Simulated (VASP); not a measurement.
Given:

```yaml
crystal:
  lattice:
    - [0.00000, 3.29547, 3.29547]
    - [3.29547, 0.00000, 3.29547]
    - [3.29547, 3.29547, 0.00000]
  atoms:
    - { symbol: K, position: [0.00000, 0.00000, 0.00000] }
    - { symbol: Se, position: [0.50000, 0.50000, 0.50000] }
```

These are PBEsol GGA, VASP's PBE PAW potentials (set 64) (plane waves; VASP) values and carry that method's errors. Settings: 400 eV cut-off, 9×9×9 Γ-centred mesh, first-order Methfessel-Paxton smearing of 0.10 eV, potentials K_sv Se.

The run has a spin-polarised start. Other spin orders were not tried in this run.

Q: What does the run give for the cell moment, energy per atom (σ→0), band gap (on the k-mesh) with the smallest direct gap where there is one?

A: 
The band gap (on the k-mesh) is none (metal, semimetal or under 0.01 eV) and the cell moment is 1.00 μB. The energy per atom (σ→0) is -2.885 eV/atom.

Q: Give the moment on each site (PAW-sphere projection).

A: 
| site | moment (μB) |
|---|---|
| K1 | 0.01 |
| Se2 | 0.56 |

Only differences to runs with the same potentials and settings are physical.

The structure comes from a computed database's KSe entry (Fm-3m); how it stands against other phases isn't given here. It was relaxed first, which changed the volume by -7 %. The start is the result of an earlier pass.
